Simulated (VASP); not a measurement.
Level of theory: r2SCAN meta-GGA, VASP's PBE PAW potentials (set 64) (plane waves; VASP).

A VASP calculation is set up with these files.

### POSCAR
```
GaAs(110) slab
1.0
  5.6677161471   0.0000000000   0.0000000000
  0.0000000000   4.0076802067   0.0000000000
  0.0000000000   0.0000000000  27.0700756421
Ga As
6 6
Cart
  5.6184437536   0.0000000000  18.4862792352
  2.8475361430   2.0038401033  16.5325994922
  5.6574620482   0.0000000000  14.5294473966
  2.8236039746   2.0038401033  12.5406282455
  0.0136780694   0.0000000000  10.5374761499
  2.7845856801   2.0038401033   8.5837964069
  1.4483982327   0.0000000000  16.5679602766
  4.2609038221   2.0038401033  18.6158396761
  1.4211915515   0.0000000000  12.5404837942
  4.2550496251   2.0038401033  14.5295918479
  1.4270457486   0.0000000000   8.4542359660
  4.2822563062   2.0038401033  10.5021153655
```

### INCAR
```
SYSTEM = GaAs(110) slab
PREC = Normal
ENCUT = 400
EDIFF = 1E-6
NELM = 100
ALGO = Normal
LREAL = .FALSE.
LASPH = .TRUE.
ISMEAR = 0
SIGMA = 0.05
METAGGA = R2SCAN
LMIXTAU = .TRUE.
LMAXMIX = 4
LWAVE = .FALSE.
LCHARG = .FALSE.
NELMIN = 4
LDIPOL = .TRUE.
IDIPOL = 3
DIPOL = 0.5 0.5 0.5
LVHAR = .TRUE.
LORBIT = 11
```

### KPOINTS
```
Regular mesh
0
Gamma
  4 5 1
```

POTCAR, in this order: Ga_d As (PBE.64 set). Program: vasp_std. Read from the step before: WAVECAR.

The resulting files:

File OSZICAR:
```
       N       E                     dE             d eps       ncg     rms          rms(c)
DAV:   1    -0.159245736797E+03   -0.15925E+03   -0.25817E-05   864   0.371E-02    0.249E-03
DAV:   2    -0.159245735928E+03    0.86893E-06   -0.58106E-06   992   0.322E-02    0.145E-03
DAV:   3    -0.159245736189E+03   -0.26142E-06   -0.19129E-06   808   0.877E-03    0.754E-04
DAV:   4    -0.159245736405E+03   -0.21590E-06   -0.91253E-07   736   0.643E-03
   1 F= -.15924574E+03 E0= -.15924574E+03  d E =-.779153E-14
```

### OUTCAR
```
------------------------ aborting loop because EDIFF is reached ----------------------------------------
  FORCE on cell =-STRESS in cart. coord.  units (eV):
  Direction    XX          YY          ZZ          XY          YZ          ZX
  --------------------------------------------------------------------------------------
  Total       -2.0859348     -1.5382492     -0.6941556      0.0000000      0.0000000      0.0000000
  in kB       -5.4352646     -4.0081748     -1.8087426      0.0000000      0.0000000      0.0000000
  external PRESSURE =      -3.7507273 kB  Pullay stress =       0.0000000 kB
  volume of cell :      614.88
      direct lattice vectors                 reciprocal lattice vectors
     5.667716147  0.000000000  0.000000000     0.176437912  0.000000000  0.000000000
     0.000000000  4.007680207  0.000000000     0.000000000  0.249520907  0.000000000
     0.000000000  0.000000000 27.070075642     0.000000000  0.000000000  0.036941160
 POSITION                                       TOTAL-FORCE (eV/Angst)
 -----------------------------------------------------------------------------------
      5.61844      0.00000     18.48628        -0.851828      0.000000     -1.148811
      2.84754      2.00384     16.53260         0.433545      0.000000      0.160855
      5.65746      0.00000     14.52945         0.097102      0.000000      0.118120
      2.82360      2.00384     12.54063         0.097102      0.000000     -0.118120
      0.01368      0.00000     10.53748         0.433545      0.000000     -0.160855
      2.78459      2.00384      8.58380        -0.851828      0.000000      1.148811
      1.44840      0.00000     16.56796         0.367001      0.000000      0.123209
      4.26090      2.00384     18.61584        -0.107884      0.000000      0.916461
      1.42119      0.00000     12.54048         0.062064      0.000000      0.106536
      4.25505      2.00384     14.52959         0.062064      0.000000     -0.106536
      1.42705      0.00000      8.45424        -0.107884      0.000000     -0.916461
      4.28226      2.00384     10.50212         0.367001      0.000000     -0.123209
 -----------------------------------------------------------------------------------
    total drift:                                0.019483      0.000000     -0.000008
  FREE ENERGIE OF THE ION-ELECTRON SYSTEM (eV)
  ---------------------------------------------------
  free  energy   TOTEN  =      -159.2457364049 eV

  energy  without entropy=     -159.2457364049  energy(sigma->0) =     -159.24573640

 total charge

# of ion       s       p       d       tot
------------------------------------------
    1        0.916   0.664   9.980  11.560
    2        0.854   0.768   9.995  11.617
    3        0.853   0.774   9.994  11.621
    4        0.853   0.774   9.994  11.621
    5        0.854   0.768   9.995  11.617
    6        0.916   0.664   9.980  11.560
    7        1.214   1.615   0.032   2.861
    8        1.237   1.548   0.024   2.808
    9        1.208   1.632   0.033   2.873
   10        1.208   1.632   0.033   2.873
   11        1.237   1.548   0.024   2.808
   12        1.214   1.615   0.032   2.861
--------------------------------------------------
tot         12.562  14.002  60.117  86.681
```
(Selected blocks of OUTCAR.)

This is a single-point run with the ions held fixed. Its electronic loop converged, but the slab isn't relaxed: forces of up to 1.4 eV/Å remain on the surface atoms.

The cell is a thin slab with vacuum, built from GaAs (zinc blende): (110) face.
